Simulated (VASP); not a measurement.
# SrLi2MgP2 (P-3m1) in VASP: notebook, part 2 of 2

VASP 6.6.1. The steps go on from the part before.

**3. Single point, PBE**

This run uses another cell than the first one, of 18.63 Å³/atom.

The input, INCAR:

```
ALGO = Normal
EDIFF = 1E-7
ENCUT = 520
GGA = PE
ISIF = 2
ISMEAR = 0
LASPH = T
LCHARG = F
LREAL = F
LWAVE = F
NBANDS = 23
NELM = 100
PREC = Accurate
SIGMA = 0.01
```

The input, KPOINTS:

```
k-points
0
Gamma
  6 6 4
```

The input, POSCAR:

```
SrLi2MgP2
1.0
    4.2476965590      0.0000000000      0.0000000000
   -2.1238482795      3.6786131276      0.0000000000
    0.0000000000      0.0000000000      7.1555107032
Li Mg Sr P
2 1 1 2
Direct
    0.3333333333      0.6666666667      0.1554506613
    0.6666666667      0.3333333333      0.8445493387
    0.0000000000      0.0000000000      0.0000000000
    0.0000000000      0.0000000000      0.5000000000
    0.3333333333      0.6666666667      0.7827004401
    0.6666666667      0.3333333333      0.2172995599
```

Potentials or basis: VASP PAW PBE potentials, release 64 (Li_sv, Mg, Sr_sv, P).

Command:

```sh
$ cat potpaw_PBE.64/Li_sv/POTCAR potpaw_PBE.64/Mg/POTCAR potpaw_PBE.64/Sr_sv/POTCAR potpaw_PBE.64/P/POTCAR > POTCAR
$ mpirun -np 1 vasp_std > vasp.out
```

OUTCAR:

```text
EDIFF = 1E-7
   ENCUT = 520
   GGA = PE
   ISIF = 2
   ISMEAR = 0
   LASPH = T
   LREAL = F
   NELM = 100
   PREC = Accurate

 ion  position               nearest neighbor table
   1  0.333  0.667  0.155-   6 2.49   6 2.49   6 2.49   5 2.67   3 2.69   3 2.69   3 2.69   4 3.48
                             4 3.48   4 3.48
   2  0.667  0.333  0.845-   5 2.49   5 2.49   5 2.49   6 2.67   3 2.69   3 2.69   3 2.69   4 3.48
                             4 3.48   4 3.48
   3  0.000  0.000  0.000-   1 2.69   2 2.69   1 2.69   2 2.69   2 2.69   1 2.69   5 2.90   6 2.90
                             6 2.90   5 2.90   6 2.90   5 2.90   4 3.58   4 3.58
   4  0.000  0.000  0.500-   5 3.18   6 3.18   5 3.18   6 3.18   6 3.18   5 3.18   1 3.48   2 3.48
                             1 3.48   2 3.48   1 3.48   2 3.48   3 3.58   3 3.58
   5  0.333  0.667  0.783-   2 2.49   2 2.49   2 2.49   1 2.67   3 2.90   3 2.90   3 2.90   4 3.18
                             4 3.18   4 3.18
   6  0.667  0.333  0.217-   1 2.49   1 2.49   1 2.49   2 2.67   3 2.90   3 2.90   3 2.90   4 3.18
                             4 3.18   4 3.18

  LATTYP: Found a hexagonal cell.
 ALAT       =     4.2476965590
 C/A-ratio  =     1.6845625868

  Lattice vectors:

 A1 = (   4.2476965590,   0.0000000000,   0.0000000000)
 A2 = (  -2.1238482795,   3.6786131276,   0.0000000000)
 A3 = (   0.0000000000,   0.0000000000,   7.1555107032)

Analysis of symmetry for initial positions (statically):
=====================================================================
 Subroutine PRICEL returns:
 Original cell was already a primitive cell.

 Routine SETGRP: Setting up the symmetry group for a
 hexagonal supercell.

 Subroutine GETGRP returns: Found 12 space group operations
 (whereof 12 operations were pure point group operations)
 out of a pool of 24 trial point group operations.

The static configuration has the point symmetry D_3d.

Analysis of symmetry for dynamics (positions and initial velocities):
=====================================================================
 Subroutine PRICEL returns:
 Original cell was already a primitive cell.

 Routine SETGRP: Setting up the symmetry group for a
 hexagonal supercell.

 Subroutine GETGRP returns: Found 12 space group operations
 (whereof 12 operations were pure point group operations)
 out of a pool of 24 trial point group operations.

The dynamic configuration has the point symmetry D_3d.

 Subroutine INISYM returns: Found 12 space group operations
 (whereof 12 operations are pure point group operations),
 and found     1 'primitive' translations

----------------------------------------------------------------------------------------

                                     Primitive cell

  volume of cell :     111.8094

  direct lattice vectors                    reciprocal lattice vectors
     4.247696559  0.000000000  0.000000000     0.235421713  0.135920789  0.000000000
    -2.123848280  3.678613128  0.000000000     0.000000000  0.271841579  0.000000000
     0.000000000  0.000000000  7.155510703     0.000000000  0.000000000  0.139752429

  length of vectors
     4.247696559  4.247696559  7.155510703     0.271841579  0.271841579  0.139752429

[... 42 lines left out ...]

 Following reciprocal coordinates:
            Coordinates               Weight
  0.000000  0.000000  0.000000      1.000000
  0.166667  0.000000  0.000000      6.000000
  0.333333 -0.000000  0.000000      6.000000
  0.500000 -0.000000  0.000000      3.000000
  0.166667  0.166667  0.000000      6.000000
  0.333333  0.166667  0.000000     12.000000
[... 16 lines left out ...]
  0.333333  0.166667  0.500000     12.000000
  0.333333  0.333333  0.500000      2.000000
   k-points           NKPTS =     24   k-points in BZ     NKDIM =     24   number of bands    NBANDS=     23
   number of dos      NEDOS =    301   number of ions     NIONS =      6
   total plane-waves  NPLWV =  55296
   dimension x,y,z NGX =    32 NGY =   32 NGZ =   54
   dimension x,y,z NGXF=    64 NGYF=   64 NGZF=  108
   ions per type =               2   1   1   2
   NGX,Y,Z   is equivalent  to a cutoff of  12.52, 12.52, 12.55 a.u.
   NGXF,Y,Z  is equivalent  to a cutoff of  25.05, 25.05, 25.09 a.u.
 SYSTEM =  unknown system
   PREC   = accura    normal or accurate (medium, high low for compatibility)
   ISTART =      0    job   : 0-new  1-cont  2-samecut
   ICHARG =      2    charge: 1-file 2-atom 10-const
   ISPIN  =      1    spin polarized calculation?
   LNONCOLLINEAR =      F non collinear calculations
   LSORBIT =      F    spin-orbit coupling
   LASPH  =      T    aspherical Exc in radial PAW
   ENCUT  =  520.0 eV  38.22 Ry    6.18 a.u.   7.90  7.90 13.30*2*pi/ulx,y,z
   NELM   =    100;   NELMIN=  2; NELMDL= -5     # of ELM steps
   EDIFF  = 0.1E-06   stopping-criterion for ELM
   LREAL  =      F    real-space projection
   EDIFFG = 0.1E-05   stopping-criterion for IOM
   NSW    =      0    number of steps for IOM
   IBRION =     -1    ionic relax: 0-MD 1-quasi-New 2-CG
   NFREE  =      0    steps in history (QN), initial steepest desc. (CG)
   ISIF   =      2    stress and relaxation
   ISYM   =      2    0-nonsym 1-usesym 2-fastsym
   POTIM  = 0.5000    time-step for ionic-motion
   TEBEG  =    0.0;   TEEND  =   0.0 temperature during run
   PSTRESS=    0.0 pullay stress
   NELECT =      28.0000    total number of electrons
   NUPDOWN=      -1.0000    fix difference up-down
   EMIN   =  10.00;   EMAX   =-10.00  energy-range for DOS
   EFERMI =   0.00;   METHOD = LEGACY
   ISMEAR =     0;   SIGMA  =   0.01  broadening in eV -4-tet -1-fermi 0-gaus
   EFERMI_NEDOS =   21; number of points for ismear=-14 and -15
   IALGO  =     38    algorithm
   IMIX   =      4    mixing-type and parameters
     AMIX     =   0.40;   BMIX     =  1.00
     AMIX_MAG =   1.60;   BMIX_MAG =  1.00
  volume/ion in A,a.u.               =      18.63       125.75
  Fermi-wavevector in a.u.,A,eV,Ry     =   1.031893  1.949995 14.487533  1.064804
  Thomas-Fermi vector in A             =   2.166064
   LORBIT       =      0    0 simple, 1 ext, 2 COOP (PROOUT), +10 PAW based schemes
   GGA     = PE    functional components
   LHFCALC =     F    Hartree Fock is set to
   AEXX    =    0.0000 exact exchange contribution
   IVDW    =     0    specifies the selected vdW correction
   LEPSILON=     F    determine dielectric tensor
   LRPA    =     F    only Hartree local field effects (RPA)
 non-spin polarized calculation
 Gauss-broadening in eV      SIGMA  =   0.01
  energy-cutoff  :      520.00
  volume of cell :      111.81
 maximum number of plane-waves:      3036
   NGX = 15   NGY = 15   NGZ = 27

 number of electron      27.9999989 magnetization

 Free energy of the ion-electron system (eV)
  ---------------------------------------------------
  ext. energy  EPLUGINS =         0.00000000
  ---------------------------------------------------
  free energy    TOTEN  =       -22.86114674 eV

  energy without entropy =      -22.86114674  energy(sigma->0) =      -22.86114674

 E-fermi :   3.8469     XC(G=0):  -9.2230

 val. band max:        3.7765967019   @ k =   0.0000   0.0000   0.0000
 cond. band min:       4.5709256598   @ k =   0.5000  -0.0000   0.0000
 fundamental gap:      0.7943289579
 Fermi energy:         3.8469014051

 k-point     1 :       0.0000    0.0000    0.0000
  band No.  band energies     occupation
      1     -41.7253      2.00000
      2     -41.7208      2.00000
      3     -31.1604      2.00000
      4     -13.2709      2.00000
      5     -13.1347      2.00000
      6     -13.1347      2.00000
[... 613 lines left out ...]
     22       9.9354      0.00000
     23      10.2173      0.00000

------------------------ aborting loop because EDIFF is reached ----------------------------------------

  FORCE on cell =-STRESS in cart. coord.  units (eV):
  Direction    XX          YY          ZZ          XY          YZ          ZX
  --------------------------------------------------------------------------------------
  -------------------------------------------------------------------------------------
  Total        0.0064016      0.0064016     -0.0107374     -0.0000000      0.0000000      0.0000000
  in kB        0.0917327      0.0917327     -0.1538614     -0.0000000      0.0000000      0.0000000
  external PRESSURE =       0.0098680 kB  Pullay stress =       0.0000000 kB

 VOLUME and BASIS-vectors are now :
 -----------------------------------------------------------------------------
  energy-cutoff  :      520.00
  volume of cell :      111.81
      direct lattice vectors                 reciprocal lattice vectors
     4.247696559  0.000000000  0.000000000     0.235421713  0.135920789  0.000000000
    -2.123848280  3.678613128  0.000000000     0.000000000  0.271841579  0.000000000
     0.000000000  0.000000000  7.155510703     0.000000000  0.000000000  0.139752429

 POSITION                                       TOTAL-FORCE (eV/Angst)
 -----------------------------------------------------------------------------------
     -0.00000      2.45241      1.11233        -0.000000     -0.000000     -0.005374
      2.12385      1.22620      6.04318         0.000000      0.000000      0.005374
      0.00000      0.00000      0.00000        -0.000000      0.000000      0.000000
      0.00000      0.00000      3.57776        -0.000000      0.000000      0.000000
     -0.00000      2.45241      5.60062        -0.000000      0.000000      0.017650
      2.12385      1.22620      1.55489         0.000000     -0.000000     -0.017650
 -----------------------------------------------------------------------------------
    total drift:                               -0.000000     -0.000000      0.000000

  FREE ENERGIE OF THE ION-ELECTRON SYSTEM (eV)
  ---------------------------------------------------
  free  energy   TOTEN  =       -22.8611467404 eV

  energy  without entropy=      -22.8611467404  energy(sigma->0) =      -22.86114674
```

OSZICAR:

```text
N       E                     dE             d eps       ncg     rms          rms(c)
DAV:   1     0.139088859925E+03    0.13909E+03   -0.12433E+04  1104   0.114E+03
DAV:   2    -0.733322207812E+01   -0.14642E+03   -0.13936E+03  1345   0.253E+02
DAV:   3    -0.225318596655E+02   -0.15199E+02   -0.15087E+02  1890   0.572E+01
DAV:   4    -0.238825679388E+02   -0.13507E+01   -0.13425E+01  1630   0.166E+01
DAV:   5    -0.239409324358E+02   -0.58364E-01   -0.58362E-01  1660   0.307E+00    0.149E+01
DAV:   6    -0.229736610512E+02    0.96727E+00   -0.17406E+00  1419   0.428E+00    0.105E+01
DAV:   7    -0.228826257584E+02    0.91035E-01   -0.97210E-01  1541   0.354E+00    0.335E+00
DAV:   8    -0.228612778653E+02    0.21348E-01   -0.23216E-01  1302   0.165E+00    0.864E-01
DAV:   9    -0.228611787889E+02    0.99076E-04   -0.14920E-02  1364   0.489E-01    0.489E-01
DAV:  10    -0.228611323284E+02    0.46460E-04   -0.16206E-03  1569   0.153E-01    0.154E-01
DAV:  11    -0.228611454801E+02   -0.13152E-04   -0.48820E-04  1472   0.884E-02    0.574E-02
DAV:  12    -0.228611452472E+02    0.23293E-06   -0.55423E-05  1404   0.322E-02    0.288E-02
DAV:  13    -0.228611472256E+02   -0.19784E-05   -0.44669E-06  1576   0.103E-02    0.741E-03
DAV:  14    -0.228611468336E+02    0.39193E-06   -0.35579E-06  1499   0.629E-03    0.244E-03
DAV:  15    -0.228611467404E+02    0.93208E-07   -0.37756E-07  1408   0.273E-03
   1 F= -.22861147E+02 E0= -.22861147E+02  d E =-.133957E-25
```

stdout:

```text
POSCAR found type information on POSCAR LiMgSrP
 POSCAR found :  4 types and       6 ions
 scaLAPACK will be used
 LDA part: xc-table for (Slater+PW92), standard interpolation
 POSCAR, INCAR and KPOINTS ok, starting setup
 FFT: planning ... GRIDC
 FFT: planning ... GRID_SOFT
 FFT: planning ... GRID
 WAVECAR not read
 entering main loop
```

Wall time 50 s (1 thread of Intel Xeon Platinum 8375C at 2.90GHz (Ice Lake), shared host); peak memory 0.26 GiB.

Results:

```yaml
Free_energy: -22.8611 eV
Largest_force: 0.018 eV/Å
Band_gap_on_the_k_mesh: 0.79 eV (least direct gap 1.91 eV)
```

Forces on the atoms (eV/Å):
```
Li   0.000  0.000 -0.005
Li   0.000  0.000  0.005
Mg   0.000  0.000  0.000
Sr   0.000  0.000  0.000
P    0.000  0.000  0.018
P    0.000  0.000 -0.018
```

Caveat: the cutoff is under 1.25 times the usual one of these potentials, so pressure, stress and relaxed cells hold a basis-set (Pulay) error. A k mesh can miss the band edges.

**4. Relaxation of cell and atoms, PBE**

This run uses another cell than the first one, of 18.64 Å³/atom.

The input, INCAR:

```
SYSTEM = SrLi2MgP2
ALGO = Normal ; EDIFF = 1E-6
EDIFFG = -0.001 ; ENCUT = 600
GGA = PE ; IBRION = 2
ISIF = 3 ; ISMEAR = 0
LASPH = .TRUE. ; LCHARG = .FALSE.
LREAL = .FALSE. ; LWAVE = .FALSE.
NELM = 80 ; NSW = 80
PREC = Accurate ; SIGMA = 0.01
```

The input, KPOINTS:

```
k-points
0
G
  6 6 4
  0 0 0
```

The input, POSCAR:

```
SrLi2MgP2
1.0
    4.2480549837      0.0000000000      0.0000000000
   -2.1240274919      3.6789235326      0.0000000000
    0.0000000000      0.0000000000      7.1560271820
Li Mg Sr P
2 1 1 2
Direct
    0.3333333333      0.6666666667      0.1555703420
    0.6666666667      0.3333333333      0.8444296580
    0.0000000000      0.0000000000      0.0000000000
    0.0000000000      0.0000000000      0.5000000000
    0.3333333333      0.6666666667      0.7827211529
    0.6666666667      0.3333333333      0.2172788471
```

Potentials or basis: VASP PAW PBE potentials, release 64 (Li_sv, Mg, Sr_sv, P).

Command:

```sh
$ cat potpaw_PBE.64/Li_sv/POTCAR potpaw_PBE.64/Mg/POTCAR potpaw_PBE.64/Sr_sv/POTCAR potpaw_PBE.64/P/POTCAR > POTCAR
$ mpirun -np 1 vasp_std > vasp.out
```

OUTCAR:

```text
SYSTEM = SrLi2MgP2
   EDIFF = 1E-6
   EDIFFG = -0.001
   ENCUT = 600
   GGA = PE
   IBRION = 2
   ISIF = 3
   ISMEAR = 0
   LASPH = .TRUE.
   LREAL = .FALSE.
   NELM = 80
   NSW = 80
   PREC = Accurate

 ion  position               nearest neighbor table
   1  0.333  0.667  0.156-   6 2.49   6 2.49   6 2.49   5 2.67   3 2.69   3 2.69   3 2.69   4 3.48
                             4 3.48   4 3.48
   2  0.667  0.333  0.844-   5 2.49   5 2.49   5 2.49   6 2.67   3 2.69   3 2.69   3 2.69   4 3.48
                             4 3.48   4 3.48
   3  0.000  0.000  0.000-   1 2.69   2 2.69   2 2.69   1 2.69   2 2.69   1 2.69   5 2.90   6 2.90
                             6 2.90   5 2.90   5 2.90   6 2.90   4 3.58   4 3.58
   4  0.000  0.000  0.500-   5 3.18   6 3.18   6 3.18   5 3.18   6 3.18   5 3.18   1 3.48   2 3.48
                             1 3.48   2 3.48   2 3.48   1 3.48   3 3.58   3 3.58
   5  0.333  0.667  0.783-   2 2.49   2 2.49   2 2.49   1 2.67   3 2.90   3 2.90   3 2.90   4 3.18
                             4 3.18   4 3.18
   6  0.667  0.333  0.217-   1 2.49   1 2.49   1 2.49   2 2.67   3 2.90   3 2.90   3 2.90   4 3.18
[... 316 lines left out ...]

 number of electron      27.9999994 magnetization

------------------------ aborting loop because EDIFF is reached ----------------------------------------
[... 75 lines left out ...]
--------------------------------------- Ionic step       18  -------------------------------------------

 number of electron      27.9999994 magnetization

 Free energy of the ion-electron system (eV)
  ---------------------------------------------------
  ext. energy  EPLUGINS =         0.00000000
  ---------------------------------------------------
  free energy    TOTEN  =       -22.86150091 eV

  energy without entropy =      -22.86150091  energy(sigma->0) =      -22.86150091

 E-fermi :   3.9478     XC(G=0):  -9.2225

 val. band max:        3.7773954918   @ k =   0.0000   0.0000   0.0000
 cond. band min:       4.5692460476   @ k =   0.5000   0.0000   0.0000
 fundamental gap:      0.7918505558
 Fermi energy:         3.9477682598

 k-point     1 :       0.0000    0.0000    0.0000
  band No.  band energies     occupation
      1     -41.7212      2.00000
      2     -41.7163      2.00000
      3     -31.1658      2.00000
      4     -13.2752      2.00000
      5     -13.1396      2.00000
      6     -13.1396      2.00000
[... 526 lines left out ...]
  FREE ENERGIE OF THE ION-ELECTRON SYSTEM (eV)
  ---------------------------------------------------
  free  energy   TOTEN  =       -22.8615009082 eV

  energy  without entropy=      -22.8615009082  energy(sigma->0) =      -22.86150091

 reached required accuracy - stopping structural energy minimisation
```

Wall time 5.1 min (1 thread of Intel Xeon Platinum 8375C at 2.90GHz (Ice Lake), shared host); peak memory 0.33 GiB.

Results:

* Free energy: -22.8615 eV
* Relaxed volume: 18.64 Å³/atom
* Relaxed cell: a = 4.248 Å, b = 4.248 Å, c = 7.155 Å, α = 90.00°, β = 90.00°, γ = 120.00°
* Space group after relaxing (to 0.1 Å): P-3m1 (No. 164)
* Energy gained by relaxing: 0.0 meV/atom
* Ionic steps: 18
* Pressure after relaxing: 0.0 GPa
* Band gap on the k mesh: 0.79 eV (least direct gap 1.91 eV)

Final structure:
```
Li Mg Sr P
1.0
     4.24790    0.00000    0.00000
    -2.12395    3.67879    0.00000
     0.00000    0.00000    7.15505
Li Mg Sr P
2 1 1 2
Direct
  0.33333 0.66667 0.15509
  0.66667 0.33333 0.84491
  0.00000 0.00000 0.00000
  0.00000 0.00000 0.50000
  0.33333 0.66667 0.78307
  0.66667 0.33333 0.21693
```

Caveat: the cutoff is under 1.25 times the usual one of these potentials, so pressure, stress and relaxed cells hold a basis-set (Pulay) error.

**5. Overview**

| task | cell | cutoff (eV) | smearing | gap on the mesh (eV) | largest force (eV/Å) |
| --- | --- | --- | --- | --- | --- |
| single point | a = 4.098, b = 4.098, c = 7.539 Å, angles 90.0, 90.0, 120.0°, 6 atoms | 520 | gaussian 0.1 eV | 0.89 | 0.94 |
| single point | a = 4.248, b = 4.248, c = 7.156 Å, angles 90.0, 90.0, 120.0°, 6 atoms | 520 | gaussian 0.01 eV | 0.79 | 0.02 |
| relaxation of cell and atoms | relaxed from a = 4.248, b = 4.248, c = 7.156 Å, angles 90.0, 90.0, 120.0°, 6 atoms | 600 | gaussian 0.01 eV | 0.79 | - |

Alike in all rows: level PBE; potentials or basis VASP PAW PBE potentials, release 64 (Li_sv, Mg, Sr_sv, P); no spin polarisation; k mesh 6 × 6 × 4.

Caveats: the cutoff is under 1.25 times the usual one of these potentials, so pressure, stress and relaxed cells hold a basis-set (Pulay) error.

Absolute energies hang on the potentials; compare differences alone.
